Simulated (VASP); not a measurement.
A convergence study with VASP on SiC (zinc blende): a few settings are varied, all else stays as given below, so the limit is that of these other settings. The cell's lengths are 1 % over those of the tabulated start and one atom is moved, so it is off equilibrium.

```
CSi
1.0
    0.00000     2.20180     2.20180
    2.20180     0.00000     2.20180
    2.20180     2.20180     0.00000
Si C
1 1
Direct
  0.00000   0.00000   0.00000
  0.23624   0.26376   0.26376
```

The numbers are results of LDA (Ceperley-Alder, Perdew-Zunger), VASP's LDA PAW potentials (set 64) (plane waves; VASP), not measurements. The last row used: ADDGRID = .TRUE., 600 eV cut-off, 12×12×12 Γ-centred mesh, Gaussian smearing of 0.050 eV, potentials Si C.

Gaps are read on the run's mesh, which can miss a band edge.

| setting | E (eV/atom) | pressure (GPa) | gap on the mesh (eV) | plane waves |
|---|---|---|---|---|
| ADDGRID = unset, ENCUT = 300, PREC = Low | -8.2966 | -17.73 | 1.028 | 263 |
| ADDGRID = unset, ENCUT = 300, PREC = Normal | -8.2965 | -17.74 | 1.027 | 263 |
| ADDGRID = .TRUE., ENCUT = 300, PREC = Normal | -8.2965 | -17.74 | 1.027 | 263 |
| ADDGRID = .TRUE., ENCUT = 300, PREC = Accurate | -8.2960 | -17.72 | 1.027 | 263 |
| ADDGRID = unset, ENCUT = 400, PREC = Low | -8.2914 | -10.93 | 1.046 | 399 |
| ADDGRID = unset, ENCUT = 400, PREC = Normal | -8.2913 | -10.93 | 1.046 | 399 |
| ADDGRID = .TRUE., ENCUT = 400, PREC = Normal | -8.2913 | -10.93 | 1.046 | 399 |
| ADDGRID = .TRUE., ENCUT = 400, PREC = Accurate | (withheld) | (withheld) | 1.046 | 399 |
| ADDGRID = unset, ENCUT = 500, PREC = Low | -8.2885 | -9.87 | 1.047 | 560 |
| ADDGRID = unset, ENCUT = 500, PREC = Normal | -8.2883 | -9.88 | 1.047 | 560 |
| ADDGRID = .TRUE., ENCUT = 500, PREC = Normal | -8.2883 | -9.88 | 1.047 | 560 |
| ADDGRID = .TRUE., ENCUT = 500, PREC = Accurate | -8.2883 | -9.88 | 1.047 | 560 |
| ADDGRID = unset, ENCUT = 600, PREC = Low | (withheld) | (withheld) | (withheld) | 725 |
| ADDGRID = unset, ENCUT = 600, PREC = Normal | -8.2892 | -10.05 | 1.047 | 725 |
| ADDGRID = .TRUE., ENCUT = 600, PREC = Normal | -8.2892 | -10.05 | 1.047 | 725 |
| ADDGRID = .TRUE., ENCUT = 600, PREC = Accurate | -8.2892 | -10.05 | 1.047 | 725 |

Problem. Complete the blanks.

Solution. 
- ADDGRID = unset, ENCUT = 600, PREC = Low, E (eV/atom): -8.2894
- ADDGRID = unset, ENCUT = 600, PREC = Low, pressure (GPa): -10.04
- ADDGRID = unset, ENCUT = 600, PREC = Low, gap on the mesh (eV): 1.048
- ADDGRID = .TRUE., ENCUT = 400, PREC = Accurate, E (eV/atom): -8.2911
- ADDGRID = .TRUE., ENCUT = 400, PREC = Accurate, pressure (GPa): -10.95

Left out are rungs that failed or repeat a setting and relaxations that didn't move; long series are thinned to 24 rows.

The compound is SiC in the zinc blende structure. The cell was not relaxed at this level, it is distorted from the ideal structure.
